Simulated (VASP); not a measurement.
Data:

```
Nb16HO
1.0
    6.61722     0.00000     0.00000
    3.30861     4.67908     0.00000
    0.00000     0.00000    21.05515
Nb O H
16 1 1
Direct
  0.75028   0.49944   0.33537
  0.24972   0.50056   0.33537
  0.74953   0.00000   0.33554
  0.25047   0.00000   0.33554
  0.00000   0.00000   0.44275
  0.50000   0.00000   0.44230
  0.00000   0.50000   0.44248
  0.50000   0.50000   0.44248
  0.75182   0.49636   0.55775
  0.24818   0.50364   0.55775
  0.74732   0.00000   0.55714
  0.25268   0.00000   0.55714
  0.00000   0.00000   0.68100
  0.50000   0.00000   0.66169
  0.00000   0.50000   0.66407
  0.50000   0.50000   0.66407
  0.00000   0.00000   0.77081
  0.00000   0.00000   0.81581
```

Computed with PBE GGA, VASP's PBE PAW potentials (set 64) (plane waves; VASP). Run with PREC = Normal, EDIFF = 1E-5, 400 eV cut-off, 5×6×1 Γ-centred mesh, first-order Methfessel-Paxton smearing of 0.10 eV, potentials Nb_sv O H.

Problem. The ions are relaxed. What does this cell relax into?

Solution. 
```
Nb16HO
1.0
    6.61722     0.00000     0.00000
    3.30861     4.67908     0.00000
    0.00000     0.00000    21.05515
Nb O H
16 1 1
Direct
  0.75186   0.49627   0.33881
  0.24814   0.50373   0.33881
  0.74834   0.00000   0.33898
  0.25166   0.00000   0.33898
  0.00000   0.00000   0.44513
  0.50000   0.00000   0.44342
  0.00000   0.50000   0.44449
  0.50000   0.50000   0.44449
  0.75288   0.49424   0.55630
  0.24712   0.50576   0.55630
  0.74586   0.00000   0.55687
  0.25414   0.00000   0.55687
  0.00000   0.00000   0.67851
  0.50000   0.00000   0.65844
  0.00000   0.50000   0.65922
  0.50000   0.50000   0.65922
  0.00000   0.00000   0.76919
  0.00000   0.00000   0.81503
```

Problem. How much energy does the relaxation gain?

Solution. The energy (σ→0) changes by -5.8 meV/atom, in 33 ionic steps.

The cell is a thin slab with vacuum, built from Nb (bcc): (110) face, OH adsorbed upright on top of a Nb atom. The symmetry of the starting cell keeps the OH from tilting or sliding off this site, so the relaxed cell needn't be the most stable adsorption geometry.
